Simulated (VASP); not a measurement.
A convergence study with VASP on TiB2 (space group no. 191 when undisturbed): a few settings are varied, all else stays as given below, so the limit is that of these other settings. One atom is moved off its site, so that forces are finite.

```
CELL_PARAMETERS angstrom
      1.50743    -2.61094     0.00000
      1.50743     2.61094     0.00000
      0.00000     0.00000     3.21385
ATOMIC_POSITIONS crystal
  Ti 0.00000 0.00000 0.01556
  B  0.33333 0.66667 0.50000
  B  0.66667 0.33333 0.50000
```

Method: PBE GGA, VASP's PBE PAW potentials (set 64) (plane waves; VASP 6.6.1). The last row used: 400 eV cut-off, 13×13×10 Γ-centred mesh, Fermi-Dirac smearing of 0.10 eV, potentials Ti_sv B.

| setting | E (eV/atom) | pressure (GPa) | largest force (eV/Å) | irreducible k-points |
|---|---|---|---|---|
| EDIFF = 1E-01 | -8.1345 | 13.78 | 0.707 | 126 |
| EDIFF = 1E-02 | -8.1333 | -3.56 | 0.776 | 126 |
| EDIFF = 1E-03 | -8.1330 | 2.74 | 0.766 | 126 |
| EDIFF = 1E-04 | -8.1330 | 4.57 | 0.761 | 126 |
| EDIFF = 1E-05 | -8.1330 | 4.20 | 0.761 | 126 |
| EDIFF = 1E-06 | -8.1330 | 4.19 | 0.761 | 126 |
| EDIFF = 1E-07 | -8.1330 | 4.19 | 0.761 | 126 |
| EDIFF = 1E-08 | -8.1330 | 4.18 | 0.762 | 126 |
| EDIFF = 1E-10 | -8.1330 | 4.18 | 0.762 | 126 |
| EDIFF = 1E-12 | -8.1330 | 4.18 | 0.762 | 126 |

At loose EDIFF, the pressure is still off after the energy has settled: its scatter there is leftover self-consistency error, not a property of the crystal.

Left out are rungs that failed or repeat a setting and relaxations that didn't move; long series are thinned to 24 rows.

The structure is a typed TiB2 crystal (space group no. 191). The cell was not relaxed at this level, it is distorted from the ideal structure.
